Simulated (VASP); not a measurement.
Output of a VASP run:

File OSZICAR:
```
       N       E                     dE             d eps       ncg     rms          rms(c)
DAV:   1     0.261930050741E+03    0.26193E+03   -0.17698E+04  1535   0.293E+03
DAV:   2    -0.485592325242E+01   -0.26679E+03   -0.26394E+03  1521   0.613E+02
DAV:   3    -0.396459999838E+02   -0.34790E+02   -0.34703E+02  1794   0.166E+02
DAV:   4    -0.425296136662E+02   -0.28836E+01   -0.28789E+01  2775   0.391E+01
DAV:   5    -0.425947885045E+02   -0.65175E-01   -0.65171E-01  1811   0.467E+00    0.502E+00
DAV:   6    -0.388915135292E+02    0.37033E+01   -0.23712E+00  1943   0.186E+01    0.312E+00
DAV:   7    -0.368077250780E+02    0.20838E+01   -0.88689E-01  1850   0.923E+00    0.917E-01
DAV:   8    -0.387709804634E+02   -0.19633E+01   -0.11016E+00  1718   0.658E+00    0.544E-01
DAV:   9    -0.378713084089E+02    0.89967E+00   -0.35017E-01  1577   0.405E+00    0.390E-01
DAV:  10    -0.377817454107E+02    0.89563E-01   -0.55798E-02  1724   0.176E+00    0.283E-01
DAV:  11    -0.378760305540E+02   -0.94285E-01   -0.45127E-02  1612   0.139E+00    0.682E-02
DAV:  12    -0.378938782582E+02   -0.17848E-01   -0.19102E-02  1640   0.109E+00    0.601E-02
DAV:  13    -0.378938207489E+02    0.57509E-04   -0.10116E-03  2276   0.225E-01    0.715E-02
DAV:  14    -0.378937880590E+02    0.32690E-04   -0.12705E-03  1830   0.260E-01    0.253E-02
DAV:  15    -0.378941243881E+02   -0.33633E-03   -0.31055E-04  1773   0.128E-01    0.180E-02
DAV:  16    -0.378941780576E+02   -0.53669E-04   -0.53049E-05  2116   0.598E-02    0.112E-02
DAV:  17    -0.378942570625E+02   -0.79005E-04   -0.62499E-05  2055   0.640E-02    0.524E-03
DAV:  18    -0.378942612056E+02   -0.41431E-05   -0.91780E-06  2086   0.241E-02    0.283E-03
DAV:  19    -0.378942665230E+02   -0.53174E-05   -0.24576E-06  1929   0.120E-02    0.145E-03
DAV:  20    -0.378942647860E+02    0.17370E-05   -0.13819E-06  1847   0.895E-03    0.100E-03
DAV:  21    -0.378942662745E+02   -0.14885E-05   -0.72019E-07  1731   0.586E-03    0.504E-04
DAV:  22    -0.378942658642E+02    0.41030E-06   -0.61868E-07  1384   0.635E-03    0.256E-04
DAV:  23    -0.378942661048E+02   -0.24059E-06   -0.58957E-08  1212   0.198E-03    0.120E-04
DAV:  24    -0.378942661223E+02   -0.17521E-07   -0.33785E-09   974   0.567E-04
   1 F= -.37894266E+02 E0= -.37894266E+02  d E =0.000000E+00
       N       E                     dE             ncg
       N       E                     dE             ncg
```

File OUTCAR:
```
------------------------ aborting loop because EDIFF is reached ----------------------------------------
  FORCE on cell =-STRESS in cart. coord.  units (eV):
  Direction    XX          YY          ZZ          XY          YZ          ZX
  --------------------------------------------------------------------------------------
  Total       -0.0004272     -0.0004272      0.0276369      0.0000000      0.0000000      0.0000000
  in kB       -0.0098486     -0.0098486      0.6372047      0.0000000      0.0000000      0.0000000
  external PRESSURE =       0.2058358 kB  Pullay stress =       0.0000000 kB
  volume of cell :       69.49
      direct lattice vectors                 reciprocal lattice vectors
     4.110358020  0.000000000  0.000000000     0.243287810  0.140462266  0.000000000
    -2.055179010  3.559674891  0.000000000     0.000000000  0.280924531  0.000000000
     0.000000000  0.000000000  4.749321883     0.000000000  0.000000000  0.210556375
 POSITION                                       TOTAL-FORCE (eV/Angst)
 -----------------------------------------------------------------------------------
     -0.00000      2.37312      0.00553        -0.000000      0.000000      0.009108
      0.00000      0.00000      2.67774         0.000000     -0.000000     -0.002436
      2.05518      1.18656      2.03211        -0.000000      0.000000      0.007445
      0.00000      0.00000      4.39761         0.000000      0.000000     -0.014118
 -----------------------------------------------------------------------------------
    total drift:                                0.000596     -0.000342     -0.000766
  FREE ENERGIE OF THE ION-ELECTRON SYSTEM (eV)
  ---------------------------------------------------
  free  energy   TOTEN  =       -37.8942661223 eV

  energy  without entropy=      -37.8942661223  energy(sigma->0) =      -37.89426612

 total charge

# of ion       s       p       d       tot
------------------------------------------
    1        2.021   5.843   0.245   8.110
    2        0.862   0.891   9.989  11.742
    3        1.096   1.384   9.982  12.462
    4        0.551   0.009   0.000   0.560
--------------------------------------------------
tot          4.530   8.128  20.216  32.874
```
(Selected blocks of OUTCAR.)

File POSCAR:
```
CaGaGeH
1
    4.1103580205     0.0000000000     0.0000000000
   -2.0551790103     3.5596748906    -0.0000000000
    0.0000000000    -0.0000000000     4.7493218829
Ca Ga Ge H
1 1 1 1
Direct
  0.3333330000   0.6666670000   0.0011640319
  0.0000000000   0.0000000000   0.5638157150
  0.6666670000   0.3333330000   0.4278745484
  0.0000000000   0.0000000000   0.9259457047
```

### Question
Write an INCAR and KPOINTS that could have produced this output.

### Answer
One answer among several that fit: the input of the run itself, r2SCAN meta-GGA, plane waves, VASP's PBE PAW potentials (set 64).

File KPOINTS:
```
K-points
0
Gamma
7 7 5
```

### INCAR
```
SYSTEM = CaGaGeH
PREC = Accurate; ENCUT = 400; LREAL = F
LASPH = T
EDIFF = 1E-7; NELM = 100; ALGO = Normal
LMAXMIX = 4; LMIXTAU = T
ISMEAR = -5
METAGGA = R2SCAN
ISIF = 2
LWAVE = F; LCHARG = F; LORBIT = 11
NEDOS = 601
LEFG = T
```

KPOINTS_OPT:
```
k-points along high-symmetry lines
6
Line-mode
Reciprocal
  0.000000   0.000000   0.000000 ! GAMMA
  0.500000   0.000000   0.000000 ! M

  0.500000   0.000000   0.000000 ! M
  0.333333   0.333333   0.000000 ! K

  0.333333   0.333333   0.000000 ! K
  0.000000   0.000000   0.000000 ! GAMMA

  0.000000   0.000000   0.000000 ! GAMMA
  0.000000   0.000000   0.500000 ! A

  0.000000   0.000000   0.500000 ! A
  0.500000   0.000000   0.500000 ! L

  0.500000   0.000000   0.500000 ! L
  0.333333   0.333333   0.500000 ! H

  0.333333   0.333333   0.500000 ! H
  0.000000   0.000000   0.500000 ! A

  0.500000   0.000000   0.500000 ! L
  0.500000   0.000000   0.000000 ! M

  0.333333   0.333333   0.500000 ! H
  0.333333   0.333333   0.000000 ! K
```

POTCAR, in this order: Ca_sv Ga_d Ge_d H (PBE.64 set). Program: vasp_std.

The structure comes from a computed database's CaGaGeH entry (P3m1); how it stands against other phases isn't given here. It was relaxed first.
